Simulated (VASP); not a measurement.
OSZICAR of a VASP run on Hg (a10):

### OSZICAR
```
       N       E                     dE             d eps       ncg     rms          rms(c)
DAV:   1     0.549279879620E+01    0.54928E+01   -0.58333E+03  3232   0.929E+02
DAV:   2    -0.524067374551E+02   -0.57900E+02   -0.55012E+02  3054   0.225E+02
DAV:   3    -0.533483595043E+02   -0.94162E+00   -0.94113E+00  3232   0.339E+01
DAV:   4    -0.533493012264E+02   -0.94172E-03   -0.94171E-03  3102   0.107E+00
DAV:   5    -0.533493030431E+02   -0.18168E-05   -0.18169E-05  3178   0.450E-02    0.302E+00
DAV:   6    -0.492921963491E+02    0.40571E+01   -0.28082E+00  3036   0.226E+01    0.503E+00
DAV:   7    -0.493514449875E+02   -0.59249E-01   -0.84938E-02  3010   0.399E+00    0.300E+00
DAV:   8    -0.493190437136E+02    0.32401E-01   -0.11557E-01  2938   0.380E+00    0.497E-01
DAV:   9    -0.493133980448E+02    0.56457E-02   -0.66210E-02  2920   0.242E+00    0.319E-01
DAV:  10    -0.493403382764E+02   -0.26940E-01   -0.12637E-02  2924   0.117E+00    0.264E-01
DAV:  11    -0.493517844008E+02   -0.11446E-01   -0.68631E-03  2924   0.881E-01    0.263E-02
DAV:  12    -0.493516645233E+02    0.11988E-03   -0.13721E-04  3072   0.120E-01    0.256E-02
DAV:  13    -0.493517948430E+02   -0.13032E-03   -0.46324E-05  2980   0.710E-02    0.136E-02
DAV:  14    -0.493518422438E+02   -0.47401E-04   -0.16240E-05  2948   0.464E-02    0.576E-03
DAV:  15    -0.493518437182E+02   -0.14744E-05   -0.36022E-06  3046   0.232E-02    0.187E-03
DAV:  16    -0.493518451668E+02   -0.14486E-05   -0.39987E-07  2960   0.782E-03    0.118E-03
DAV:  17    -0.493518453672E+02   -0.20048E-06   -0.10612E-07  2998   0.406E-03    0.493E-04
DAV:  18    -0.493518453843E+02   -0.17093E-07   -0.16016E-08  2992   0.156E-03    0.258E-04
DAV:  19    -0.493518453942E+02   -0.98782E-08   -0.52118E-09  1878   0.896E-04
   1 F= -.49351845E+02 E0= -.49351811E+02  d E =-.493518E+02
```

Q: Which electronic solver shows in the log?

A: It is blocked Davidson (ALGO = Normal, or the opening steps of other solvers). The INCAR had ALGO = Normal.

Q: Can the final energy be trusted as converged?

A: The calculation finished and met its thresholds. It stopped with EDIFF = 1E-8, NELM = 100, NSW = 30 and EDIFFG = -0.001 after 1 ionic step (r2SCAN meta-GGA, plane waves, VASP's PBE PAW potentials (set 64)).

The compound is Hg in the a10 structure. It was relaxed first, which changed the volume by +16 %. The start is the result of an earlier pass.
